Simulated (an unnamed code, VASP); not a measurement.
# Co (zigzag Co chain) in two plane-wave programs, part 2 of 2

Wanted: the spread between two codes on one cell, functional and k mesh. Of the first pair: The structure shown is the start of the unnamed-code relaxation below; VASP solves that cell, so the two are compared at the walk's first step.

VASP 6.6.1 and the unnamed code.

So far: Set-up; the unnamed code: relaxation, PBE; VASP: single point, PBE, start cell, pair 1.

### 3. VASP: single point, PBE, start cell, pair 1 (continued)

Level of this step: PBE, spin-polarised from a ferromagnetic start; plane waves and PAW (Co) (VASP).

Numbers of over 12 decimals in the logs are rounded to 6 here.

From OUTCAR (step 3):

```text
ion  position               nearest neighbor table
   1  0.438  0.500  0.000-   2 2.39   2 2.39
   2  0.562  0.500  0.500-   1 2.39   1 2.39

  LATTYP: Found a simple orthorhombic cell.
 ALAT       =     4.2275530000
 B/A-ratio  =     1.7740759252
 C/A-ratio  =     2.1288911103

 Subroutine GETGRP returns: Found  8 space group operations
 (whereof  4 operations were pure point group operations)

The static configuration has the point symmetry C_2v.
 The point group associated with its full space group is D_2h.

 Found     10 irreducible k-points:

   k-points           NKPTS =     10   k-points in BZ     NKDIM =     10   number of bands    NBANDS=     19

   dimension x,y,z NGX =    70 NGY =   56 NGZ =   32
   dimension x,y,z NGXF=   140 NGYF=  112 NGZF=   64

   ENCUT  =  520.0 eV  38.22 Ry    6.18 a.u.  16.73 13.95  7.86*2*pi/ulx,y,z

   NELECT =      18.0000    total number of electrons

 k-points in reciprocal lattice and weights: Automatic mesh
   0.00000000  0.00000000  0.00000000       0.053
   0.00000000  0.00000000  0.05263158       0.105
   0.00000000  0.00000000  0.10526316       0.105
   0.00000000  0.00000000  0.15789474       0.105
   0.00000000  0.00000000  0.21052632       0.105
   0.00000000  0.00000000  0.26315789       0.105
   0.00000000  0.00000000  0.31578947       0.105
   0.00000000  0.00000000  0.36842105       0.105
   0.00000000  0.00000000  0.42105263       0.105
   0.00000000  0.00000000  0.47368421       0.105

 average (electrostatic) potential at core
       1 -91.2214       2 -91.2214

 E-fermi :  -2.7451

 spin component 1
 k-point     1 :       0.0000    0.0000    0.0000
  band No.  band energies     occupation
    ...
      7      -4.9791      1.00000
      8      -4.4704      1.00000
      9      -4.4563      1.00000
     10      -4.4397      1.00000
     11      -4.1691      1.00000
     12      -1.7978      0.00000
     13      -0.8568      0.00000
     14       0.3406      0.00000
     15       1.6270      0.00000
     16       2.1582      0.00000
    ...

 k-point     2 :       0.0000    0.0000    0.0526
  band No.  band energies     occupation
    ...
      7      -4.9732      1.00000
      8      -4.5397      1.00000
      9      -4.4421      1.00000
     10      -4.3855      1.00000
     11      -4.1786      1.00000
     12      -1.7743      0.00000
     13      -0.8256      0.00000
     14       0.3616      0.00000
     15       1.6484      0.00000
     16       1.9153      0.00000
    ...

 k-point     3 :       0.0000    0.0000    0.1053
  band No.  band energies     occupation
    ...
      7      -4.9544      1.00000
      8      -4.6095      1.00000
      9      -4.4492      1.00000
     10      -4.3106      1.00000
     11      -4.2058      1.00000
     12      -1.7045      0.00000
     13      -0.7330      0.00000
     14       0.4246      0.00000
     15       1.3628      0.00000
     16       1.7124      0.00000
    ...

 k-point     4 :       0.0000    0.0000    0.1579
  band No.  band energies     occupation
    ...
      7      -4.9197      1.00000
      8      -4.6682      1.00000
      9      -4.4605      1.00000
     10      -4.2480      1.00000
     11      -4.2406      1.00000
     12      -1.5919      0.00000
     13      -0.5824      0.00000
     14       0.5288      0.00000
     15       0.7101      0.00000
     16       1.8175      0.00000
    ...

 k-point     5 :       0.0000    0.0000    0.2105
  band No.  band energies     occupation
    ...
      7      -4.8133      1.00000
      8      -4.7111      1.00000
      9      -4.4747      1.00000
     10      -4.3015      1.00000
     11      -4.1765      1.00000
     12      -1.4490      0.00000
     13      -0.3779      0.00000
     14       0.0575      0.00000
     15       0.6723      0.00000
     16       1.9595      0.00000
    ...

 k-point     6 :       0.0000    0.0000    0.2632
  band No.  band energies     occupation
    ...
      7      -4.7351      1.00000
      8      -4.7157      1.00000
      9      -4.4886      1.00000
     10      -4.3627      1.00000
     11      -4.1155      1.00000
     12      -1.3391      0.00000
     13      -0.4974      0.00000
     14      -0.1242      0.00000
     15       0.8490      0.00000
     16       2.1216      0.00000
    ...

  Total       -1.3300500     -0.2416580     -5.4845428      0.0000000      0.0000000      0.0000000
  in kB       -7.4676800     -1.3568095    -30.7934378      0.0000000      0.0000000      0.0000000
  external PRESSURE =     -13.2059758 kB  Pullay stress =       0.0000000 kB

  energy-cutoff  :      520.00
  volume of cell :      285.36
      direct lattice vectors                 reciprocal lattice vectors
     9.000000000  0.000000000  0.000000000     0.111111111  0.000000000  0.000000000
     0.000000000  7.500000000  0.000000000     0.000000000  0.133333333  0.000000000
     0.000000000  0.000000000  4.227553000     0.000000000  0.000000000  0.236543457

 POSITION                                       TOTAL-FORCE (eV/Angst)
 -----------------------------------------------------------------------------------
      3.93804      3.75000      0.00000         1.109824      0.000000      0.000000
      5.06196      3.75000      2.11378        -1.109824      0.000000      0.000000
 -----------------------------------------------------------------------------------
    total drift:                                0.000013      0.000000     -0.000007

  FREE ENERGIE OF THE ION-ELECTRON SYSTEM (eV)
  ---------------------------------------------------
  free  energy   TOTEN  =        -7.9739251860 eV

  energy  without entropy=       -7.9545483882  energy(sigma->0) =       -7.96423679

 total charge
# of ion       s       p       d       tot
------------------------------------------
    1        0.465   0.111   7.206   7.782
    2        0.465   0.111   7.206   7.782
--------------------------------------------------
tot          0.930   0.222  14.412  15.564

 magnetization (x)
# of ion       s       p       d       tot
------------------------------------------
    1        0.018  -0.008   2.065   2.074
    2        0.018  -0.008   2.065   2.074
--------------------------------------------------
tot          0.035  -0.017   4.130   4.149

[... 6 further parts left out ...]
```

### 4. Comparison

Known differences besides the potentials themselves: VASP starts from the moments at which the unnamed code ended; the data sets hold 34 valence electrons in the unnamed code (on its default PAW (the set named soft_2) files) and 18 in VASP; the cutoff is 420 eV in the unnamed code and 520 eV in VASP. Total energies have different zeros and are not compared.

Forces (eV/Å; atoms numbered as in POSCAR):

| atom | unnamed code x, y, z | VASP x, y, z |
| --- | --- | --- |
| Co1 | 1.123, 0.000, 0.000 | 1.110, 0.000, 0.000 |
| Co2 | -1.123, 0.000, 0.000 | -1.110, 0.000, 0.000 |

The forces differ by 7.6 meV/Å r.m.s., which is 1.2 % of the r.m.s. force of 0.641 eV/Å (both taken over all components). Moments aren't recorded for both runs of this pair, so they may hold unlike magnetic states.

### 5. The unnamed code: relaxation, PBE

This run makes the geometry at which the two programs are then compared. The cell compared in this pair holds 157.35 Å³, against 285.36 Å³ for the pair before.

The structure compared here is the end of the unnamed-code relaxation.

This is the run of step 2 again, met here at its other cell.

### 6. VASP: single point, PBE, cell relaxed in part, pair 2

The same cell, functional, mesh and smearing now go to VASP, with its own data sets.

The input, INCAR:

```
SYSTEM = Co
PREC = Accurate
ENCUT = 600
EDIFF = 1E-06
NELM = 200
ISMEAR = -1
SIGMA = 0.05
LREAL = .FALSE.
ALGO = Normal
GGA = PE
NBANDS = 19
ISPIN = 2
MAGMOM = 1.97 1.97
LASPH = .TRUE.
LMAXMIX = 4
LORBIT = 11
LWAVE = .FALSE.
LCHARG = .FALSE.
ISIF = 2
GGA_COMPAT = .FALSE.
KPAR = 2
```

The input, POSCAR:

```
Co
1.0
    9.0000000000      0.0000000000      0.0000000000
    0.0000000000      7.5000000000      0.0000000000
    0.0000000000      0.0000000000      2.3310481973
Co
2
Direct
    0.3923521018      0.5000000000      0.0000000000
    0.6076478982      0.5000000000      0.5000000000
```

The input, KPOINTS:

```
Automatic mesh
0
Gamma
1 1 19
0 0 0
```

PAW data sets: Co (PBE family, release 64).

Command:

```console
$ mpirun -np 2 vasp_std
```

Log:

```text
[... set-up lines as in an earlier step ...]
 entering main loop
       N       E                     dE             d eps       ncg     rms          rms(c)
DAV:   1     0.957579728216E+02    0.95758E+02   -0.66379E+03   760   0.809E+02
DAV:   2    -0.707339150962E+01   -0.10283E+03   -0.91420E+02   775   0.178E+02
DAV:   3    -0.104606852925E+02   -0.33873E+01   -0.33381E+01   848   0.442E+01
DAV:   4    -0.105023126292E+02   -0.41627E-01   -0.41615E-01   941   0.547E+00
[...]
DAV:  19    -0.951501261835E+01   -0.48562E-05   -0.20124E-06   739   0.996E-03    0.227E-03
DAV:  20    -0.951501440982E+01   -0.17915E-05   -0.97661E-07   748   0.684E-03    0.153E-03
DAV:  21    -0.951501474288E+01   -0.33306E-06   -0.40622E-07   671   0.549E-03
   1 F= -.95150147E+01 E0= -.94930307E+01  d E =-.439682E-01  mag=     4.2373
```

Hardware: 2 MPI ranks of Intel Xeon Platinum 8488C (Sapphire Rapids), shared host.

Parts of OUTCAR (step 6):

```text
  Total        0.0447322     -0.1596037     -0.1092456      0.0000000      0.0000000      0.0000000
  in kB        0.4554865     -1.6251694     -1.1123964      0.0000000      0.0000000      0.0000000
  external PRESSURE =      -0.7606931 kB  Pullay stress =       0.0000000 kB

 POSITION                                       TOTAL-FORCE (eV/Angst)
 -----------------------------------------------------------------------------------
      3.53117      3.75000      0.00000         0.039919      0.000000      0.000000
      5.46883      3.75000      1.16552        -0.039919      0.000000      0.000000
 -----------------------------------------------------------------------------------
    total drift:                                0.000000     -0.000000     -0.000000

  FREE ENERGIE OF THE ION-ELECTRON SYSTEM (eV)
  ---------------------------------------------------
  free  energy   TOTEN  =        -9.5150147429 eV

  energy  without entropy=       -9.4710465787  energy(sigma->0) =       -9.49303066

 magnetization (x)
# of ion       s       p       d       tot
------------------------------------------
    1        0.037   0.012   1.946   1.995
    2        0.037   0.012   1.946   1.995
--------------------------------------------------
tot          0.075   0.024   3.892   3.990

[... 1 part as in an earlier step ...]

[... 2 further parts left out ...]
[key lines of the parts left out:]
E-fermi :  -2.1193
```

### 7. Differences

What differs besides the data sets and the points named for the pairs above, as far as they apply: the data sets hold 34 valence electrons in the unnamed code (on its default PAW (the set named soft_2) files) and 18 in VASP; the cutoff is 420 eV in the unnamed code and 600 eV in VASP; the unnamed code's pressure holds a Pulay correction, VASP's none; site moments are counted in spheres of each program's own size. Total energies have different zeros and are not compared.

The two programs side by side:

```csv
quantity,unnamed code,VASP,difference
pressure (GPa),-0.02,-0.08,+0.06
total moment (μB),4.28,4.24,+0.04
moment on Co1 (μB),1.97,2.00,-0.03
moment on Co2 (μB),1.97,2.00,-0.03
```

Forces (eV/Å; atoms numbered as in POSCAR):

| atom | unnamed code x, y, z | VASP x, y, z |
| --- | --- | --- |
| Co1 | 0.008, 0.000, 0.000 | 0.040, 0.000, 0.000 |
| Co2 | -0.008, 0.000, 0.000 | -0.040, 0.000, 0.000 |

The forces differ by 19 meV/Å r.m.s., where the r.m.s. force is 0.005 eV/Å in the unnamed code and 0.023 eV/Å in VASP: the atoms lie near their places of rest in the unnamed code, so a percentage would say little (all taken over all components).

### 8. What came out

```
r.m.s. force difference (single point, PBE, start cell, pair 1)           : 1.2 % of the r.m.s. force
r.m.s. force difference (single point, PBE, cell relaxed in part, pair 2) : 19 meV/Å
```

In words: The r.m.s. force difference is 19 meV/Å (single point, PBE, cell relaxed in part, pair 2), beyond the 12 meV/Å picked in this series as the mark of a large difference. The data sets hold unlike numbers of valence electrons (34 in the unnamed code and 18 in VASP), so part of the differences may come from the potentials. What causes the difference of the single point, PBE, cell relaxed in part, pair 2 pair stays open here. Such differences can come from data sets, numerical settings and the points named under the comparisons, not from the functional's error against experiment.

[Lines on the potential files, build, host, timing and source positions are cut from VASP's logs without a mark.]

[Logs are printed without paths, hosts, clocks, repeated set-up lines and the standing remarks that a program may print on its own settings, such as how far it seeks lower states.]

[Hosts, paths, dates, database ids (printed as entryN), source tags and the programs' standing remarks are cut or masked in the printed files.]

[VASP runs that did not converge can be left out without a line of their own.]
